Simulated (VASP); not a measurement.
# LaSb (I-4m2) in VASP: single point with r2SCAN

Aim: the single point of LaSb with r2SCAN.

Everything below comes from runs of VASP 6.6.1. Logs are shortened: lines on timing, memory, paths and dates and some standing lists are left out, and cuts for length are marked.

### 1 The cell of the first run

The structure is tetragonal, space group I-4m2 (No. 119). The conventional cell has a = 5.401 Å, b = 5.401 Å, c = 6.346 Å, α = 90.00°, β = 90.00°, γ = 90.00°. Within 4.1 Å of La (site symmetry -4m2) lie 4 Sb at 3.13 Å. Sb (site symmetry -4m2) has 4 La at 3.13 Å within 4.1 Å.

### 2 Single point, r2SCAN (epitaxial xy strain +5.0%)

POSCAR

```
LaSb
1.0
    0.0000000000      3.8188211730      3.1730985031
    3.8188211730      0.0000000000      3.1730985031
    3.8188211730      3.8188211730      0.0000000000
La Sb
1 1
Direct
    0.0000000000      0.0000000000      0.0000000000
    0.2500000000      0.2500000000      0.2500000000
```

INCAR.step1

```
SYSTEM = LaSb
ALGO     = Normal         ! electronic algorithm
EDIFF    = 1E-5           ! SCF threshold, eV
ENCUT    = 550            ! plane-wave cutoff, eV
GGA      = PE             ! functional
GGA_COMPAT= .False.      
ISMEAR   = 0              ! smearing method
LASPH    = .True.         ! aspherical terms in the spheres
LCHARG   = .False.        ! write CHGCAR
LMAXMIX  = 6              ! l up to which the mixer works
LREAL    = .False.        ! projectors in reciprocal space
LWAVE    = .True.         ! write WAVECAR
NBANDS   = 15             ! bands
NELM     = 200            ! most SCF steps
PREC     = Accurate       ! precision mode
SIGMA    = 0.01           ! smearing width, eV
```

INCAR.step2

```
SYSTEM = LaSb
ALGO     = Normal         ! electronic algorithm
EDIFF    = 1E-6           ! SCF threshold, eV
ENCUT    = 550            ! plane-wave cutoff, eV
GGA_COMPAT= .False.      
ISIF     = 2              ! what is computed and relaxed
ISMEAR   = 0              ! smearing method
ISTART   = 1            
LASPH    = .True.         ! aspherical terms in the spheres
LCHARG   = .True.         ! write CHGCAR
LELF     = .True.         ! ELF
LMAXMIX  = 6              ! l up to which the mixer works
LMIXTAU  = .True.       
LREAL    = .False.        ! projectors in reciprocal space
LVHAR    = .True.       
LWAVE    = .False.        ! write WAVECAR
METAGGA  = R2SCAN         ! meta-GGA
NBANDS   = 15             ! bands
NELM     = 200            ! most SCF steps
PREC     = Accurate       ! precision mode
SIGMA    = 0.01           ! smearing width, eV
```

KPOINTS

```
k-points
0
Gamma
  6 6 6
  0 0 0
```

Potentials or basis: VASP PAW PBE potentials, release 64 (La, Sb).

The run is started by

```
> cat potpaw_PBE.64/La/POTCAR potpaw_PBE.64/Sb/POTCAR > POTCAR
> cp INCAR.step1 INCAR
> mpirun -np 1 vasp_std > vasp.out
> cp INCAR.step2 INCAR
> mpirun -np 1 vasp_std > vasp.out
```

OUTCAR:

```text
SYSTEM = LaSb
   EDIFF = 1E-6
   ENCUT = 550
   ISIF = 2
   ISMEAR = 0
   ISTART = 1
   LASPH = .True.
   LREAL = .False.
   METAGGA = R2SCAN
   NELM = 200
   PREC = Accurate

 ion  position               nearest neighbor table
   1  0.000  0.000  0.000-   2 3.13   2 3.13   2 3.13   2 3.13
   2  0.250  0.250  0.250-   1 3.13   1 3.13   1 3.13   1 3.13

  LATTYP: Found a body centered tetragonal cell.
 ALAT       =     5.4006286951
 C/A-ratio  =     1.1750848585

  Lattice vectors:

 A1 = (   0.0000000000,  -3.8188211730,  -3.1730985031)
 A2 = (   0.0000000000,   3.8188211730,  -3.1730985031)
 A3 = (   3.8188211730,   0.0000000000,   3.1730985031)

Analysis of symmetry for initial positions (statically):
=====================================================================
 Subroutine PRICEL returns:
 Original cell was already a primitive cell.

 Routine SETGRP: Setting up the symmetry group for a
 body centered tetragonal supercell.

 Subroutine GETGRP returns: Found  8 space group operations
 (whereof  8 operations were pure point group operations)
 out of a pool of 16 trial point group operations.

The static configuration has the point symmetry D_2d.

Analysis of symmetry for dynamics (positions and initial velocities):
=====================================================================
 Subroutine PRICEL returns:
 Original cell was already a primitive cell.

 Routine SETGRP: Setting up the symmetry group for a
 body centered tetragonal supercell.

 Subroutine GETGRP returns: Found  8 space group operations
 (whereof  8 operations were pure point group operations)
 out of a pool of 16 trial point group operations.

The dynamic configuration has the point symmetry D_2d.

 Subroutine INISYM returns: Found  8 space group operations
 (whereof  8 operations are pure point group operations),
 and found     1 'primitive' translations

----------------------------------------------------------------------------------------

                                     Primitive cell

  volume of cell :      92.5491

  direct lattice vectors                    reciprocal lattice vectors
     0.000000000  3.818821173  3.173098503    -0.130930457  0.130930457  0.157574686
     3.818821173  0.000000000  3.173098503     0.130930457 -0.130930457  0.157574686
     3.818821173  3.818821173  0.000000000     0.130930457  0.130930457 -0.157574686

  length of vectors
     4.965072936  4.965072936  5.400628695     0.243136486  0.243136486  0.243136486

  position of ions in fractional coordinates (direct lattice)
     0.000000000  0.000000000  0.000000000
     0.250000000  0.250000000  0.250000000

  ion indices of the primitive-cell ions
   primitive index   ion index
                 1           1
                 2           2

----------------------------------------------------------------------------------------

 KPOINTS: k-points

Automatic generation of k-mesh.
 Grid dimensions read from file:
 generate k-points for:    6    6    6

 Generating k-lattice:

  Cartesian coordinates                     Fractional coordinates (reciprocal lattice)
    -0.021821743  0.021821743  0.026262448     0.166666667  0.000000000  0.000000000
     0.021821743 -0.021821743  0.026262448     0.000000000  0.166666667  0.000000000
     0.021821743  0.021821743 -0.026262448     0.000000000  0.000000000  0.166666667

  Length of vectors
     0.040522748  0.040522748  0.040522748

  Shift w.r.t. Gamma in fractional coordinates (k-lattice)
     0.000000000  0.000000000  0.000000000

 Subroutine IBZKPT returns following result:
 ===========================================

 Found     30 irreducible k-points:

 Following reciprocal coordinates:
            Coordinates               Weight
  0.000000  0.000000  0.000000      1.000000
  0.166667 -0.000000  0.000000      8.000000
  0.333333 -0.000000  0.000000      8.000000
  0.500000 -0.000000  0.000000      4.000000
  0.166667  0.166667  0.000000      2.000000
  0.333333  0.166667  0.000000      8.000000
[... 16 lines left out ...]
  0.333333  0.000000  0.333333      4.000000
  0.500000  0.000000  0.333333     16.000000
 [... further k-points ...]
   k-points           NKPTS =     30   k-points in BZ     NKDIM =     30   number of bands    NBANDS=     15
   number of dos      NEDOS =    301   number of ions     NIONS =      2
   total plane-waves  NPLWV =  67200
   dimension x,y,z NGX =    40 NGY =   40 NGZ =   42
   dimension x,y,z NGXF=    80 NGYF=   80 NGZF=   84
   ions per type =               1   1
   NGX,Y,Z   is equivalent  to a cutoff of  13.39, 13.39, 12.93 a.u.
   NGXF,Y,Z  is equivalent  to a cutoff of  26.79, 26.79, 25.86 a.u.
 SYSTEM =  LaSb
   PREC   = accura    normal or accurate (medium, high low for compatibility)
   ISTART =      1    job   : 0-new  1-cont  2-samecut
   ICHARG =      0    charge: 1-file 2-atom 10-const
   ISPIN  =      1    spin polarized calculation?
   LNONCOLLINEAR =      F non collinear calculations
   LSORBIT =      F    spin-orbit coupling
   LASPH  =      T    aspherical Exc in radial PAW
   ENCUT  =  550.0 eV  40.42 Ry    6.36 a.u.   9.49  9.49 10.33*2*pi/ulx,y,z
   NELM   =    200;   NELMIN=  2; NELMDL=  0     # of ELM steps
   EDIFF  = 0.1E-05   stopping-criterion for ELM
   LREAL  =      F    real-space projection
   EDIFFG = 0.1E-04   stopping-criterion for IOM
   NSW    =      0    number of steps for IOM
   IBRION =     -1    ionic relax: 0-MD 1-quasi-New 2-CG
   NFREE  =      0    steps in history (QN), initial steepest desc. (CG)
   ISIF   =      2    stress and relaxation
   ISYM   =      2    0-nonsym 1-usesym 2-fastsym
   POTIM  = 0.5000    time-step for ionic-motion
   TEBEG  =    0.0;   TEEND  =   0.0 temperature during run
   PSTRESS=    0.0 pullay stress
   NELECT =      16.0000    total number of electrons
   NUPDOWN=      -1.0000    fix difference up-down
   EMIN   =  10.00;   EMAX   =-10.00  energy-range for DOS
   EFERMI =   0.00;   METHOD = LEGACY
   ISMEAR =     0;   SIGMA  =   0.01  broadening in eV -4-tet -1-fermi 0-gaus
   EFERMI_NEDOS =   21; number of points for ismear=-14 and -15
   IALGO  =     38    algorithm
   IMIX   =      4    mixing-type and parameters
     AMIX     =   0.40;   BMIX     =  1.00
     AMIX_MAG =   1.60;   BMIX_MAG =  1.00
  volume/ion in A,a.u.               =      46.27       312.28
  Fermi-wavevector in a.u.,A,eV,Ry     =   0.911991  1.723414 11.316352  0.831728
  Thomas-Fermi vector in A             =   2.036335
   LORBIT       =      0    0 simple, 1 ext, 2 COOP (PROOUT), +10 PAW based schemes
   METAGGA = R2SCAN    functional components
   LHFCALC =     F    Hartree Fock is set to
   AEXX    =    0.0000 exact exchange contribution
   IVDW    =     0    specifies the selected vdW correction
   LEPSILON=     F    determine dielectric tensor
   LRPA    =     F    only Hartree local field effects (RPA)
 non-spin polarized calculation
 Gauss-broadening in eV      SIGMA  =   0.01
  energy-cutoff  :      550.00
  volume of cell :       92.55
 maximum number of plane-waves:      2736
 NGX is ok and might be reduce to    40
   NGX = 19   NGY = 19   NGZ = 21

 number of electron      16.0000000 magnetization

 Free energy of the ion-electron system (eV)
  ---------------------------------------------------
  ext. energy  EPLUGINS =         0.00000000
  ---------------------------------------------------
  free energy    TOTEN  =       -57.39171953 eV

  energy without entropy =      -57.39171953  energy(sigma->0) =      -57.39171953

 E-fermi :   3.7999     XC(G=0):  -8.3098

 val. band max:        3.6722889292   @ k =   0.5000   0.0000   0.5000
 cond. band min:       4.9404453998   @ k =   0.5000   0.0000   0.5000
 fundamental gap:      1.2681564706
 Fermi energy:         3.7998551925

 k-point     1 :       0.0000    0.0000    0.0000
  band No.  band energies     occupation
      1     -30.0836      2.00000
      2     -13.3303      2.00000
      3     -13.2989      2.00000
      4     -13.2989      2.00000
      5      -4.6412      2.00000
      6       2.5351      2.00000
      7       2.5351      2.00000
      8       2.6933      2.00000
      9       5.5578      0.00000
     10       5.8113      0.00000
     11       6.1623      0.00000
     12       6.1623      0.00000
     13       6.2494      0.00000
     14       6.2974      0.00000
     15       6.2975      0.00000

 k-point     2 :       0.1667   -0.0000    0.0000
  band No.  band energies     occupation
      1     -30.0821      2.00000
      2     -13.3555      2.00000
      3     -13.3131      2.00000
      4     -13.3064      2.00000
      5      -4.5116      2.00000
      6       2.3167      2.00000
      7       2.5795      2.00000
      8       2.7889      2.00000
      9       5.7663      0.00000
     10       5.8247      0.00000
     11       6.1340      0.00000
     12       6.2267      0.00000
     13       6.2347      0.00000
     14       6.2726      0.00000
     15       6.2993      0.00000

 k-point     3 :       0.3333   -0.0000    0.0000
  band No.  band energies     occupation
      1     -30.0789      2.00000
      2     -13.4239      2.00000
      3     -13.3217      2.00000
      4     -13.3213      2.00000
      5      -4.2571      2.00000
      6       2.1299      2.00000
      7       2.6306      2.00000
      8       3.0017      2.00000
      9       5.9341      0.00000
     10       5.9657      0.00000
     11       6.1276      0.00000
     12       6.1658      0.00000
     13       6.2640      0.00000
     14       6.2769      0.00000
     15       6.3011      0.00000

 k-point     4 :       0.5000   -0.0000    0.0000
  band No.  band energies     occupation
      1     -30.0773      2.00000
      2     -13.4587      2.00000
      3     -13.3288      2.00000
      4     -13.3244      2.00000
      5      -4.1337      2.00000
      6       2.1824      2.00000
      7       2.6373      2.00000
      8       3.0518      2.00000
      9       5.9826      0.00000
     10       6.0750      0.00000
     11       6.0759      0.00000
     12       6.1468      0.00000
     13       6.2719      0.00000
     14       6.2878      0.00000
     15       6.3013      0.00000
[... 307 lines left out ...]
 k-point    22 :      -0.3333    0.5000    0.1667
  band No.  band energies     occupation
      1     -30.0740      2.00000
      2     -13.4562      2.00000
      3     -13.3772      2.00000
      4     -13.3520      2.00000
      5      -4.0041      2.00000
      6       2.2109      2.00000
      7       2.7505      2.00000
      8       3.2836      2.00000
      9       5.2600      0.00000
     10       6.0950      0.00000
     11       6.1082      0.00000
     12       6.1975      0.00000
     13       6.2323      0.00000
     14       6.3138      0.00000
     15       6.3473      0.00000

 k-point    23 :       0.3333    0.0000    0.3333
  band No.  band energies     occupation
      1     -30.0781      2.00000
      2     -13.4215      2.00000
      3     -13.3693      2.00000
      4     -13.3115      2.00000
      5      -4.1123      2.00000
      6       1.7808      2.00000
      7       2.9734      2.00000
      8       3.5271      2.00000
      9       5.0129      0.00000
     10       6.0325      0.00000
     11       6.1799      0.00000
     12       6.1897      0.00000
     13       6.2479      0.00000
     14       6.3058      0.00000
     15       6.3118      0.00000

 k-point    24 :       0.5000    0.0000    0.3333
  band No.  band energies     occupation
      1     -30.0765      2.00000
      2     -13.4461      2.00000
      3     -13.3795      2.00000
      4     -13.3219      2.00000
      5      -3.9818      2.00000
      6       1.8348      2.00000
      7       3.0759      2.00000
      8       3.4845      2.00000
      9       5.0891      0.00000
     10       5.9510      0.00000
     11       6.1548      0.00000
     12       6.2039      0.00000
     13       6.2338      0.00000
     14       6.3031      0.00000
     15       6.3229      0.00000

 [... further k-points ...]

------------------------ aborting loop because EDIFF is reached ----------------------------------------

  FORCE on cell =-STRESS in cart. coord.  units (eV):
  Direction    XX          YY          ZZ          XY          YZ          ZX
  --------------------------------------------------------------------------------------
  -------------------------------------------------------------------------------------
  Total        0.5021148      0.5021148     -0.0247566      0.0000000     -0.0000000      0.0000000
  in kB        8.6924349      8.6924349     -0.4285772      0.0000000     -0.0000000      0.0000000
  external PRESSURE =       5.6520975 kB  Pullay stress =       0.0000000 kB

 VOLUME and BASIS-vectors are now :
 -----------------------------------------------------------------------------
  energy-cutoff  :      550.00
  volume of cell :       92.55
      direct lattice vectors                 reciprocal lattice vectors
     0.000000000  3.818821173  3.173098503    -0.130930457  0.130930457  0.157574686
     3.818821173  0.000000000  3.173098503     0.130930457 -0.130930457  0.157574686
     3.818821173  3.818821173  0.000000000     0.130930457  0.130930457 -0.157574686

 POSITION                                       TOTAL-FORCE (eV/Angst)
 -----------------------------------------------------------------------------------
      0.00000      0.00000      0.00000         0.000000      0.000000      0.000000
      1.90941      1.90941      1.58655        -0.000000     -0.000000     -0.000000
 -----------------------------------------------------------------------------------
    total drift:                                0.000000      0.000000     -0.000000

  FREE ENERGIE OF THE ION-ELECTRON SYSTEM (eV)
  ---------------------------------------------------
  free  energy   TOTEN  =       -57.3917195344 eV

  energy  without entropy=      -57.3917195344  energy(sigma->0) =      -57.39171953
```

It took 5.6 min on 1 thread of Intel Xeon (Emerald Rapids), shared host; peak memory 0.31 GiB.

What came out:

```
Free energy            : -57.3917 eV
Pressure               : 0.6 GPa
Band gap on the k mesh : 1.27 eV
```

Stress tensor (GPa, compression positive):
```
 0.87  0.00  0.00
 0.00  0.87  0.00
 0.00  0.00 -0.04
```

Caveat: the cell differs from its parent crystal (epitaxial xy strain +5.0%); the structure was generated, so it needn't be the stable form of LaSb; the PAW data sets were made with another functional, which shifts forces and pressure a little; spin-orbit coupling is left out, which moves the levels of the heavy elements. A k mesh can miss the band edges.
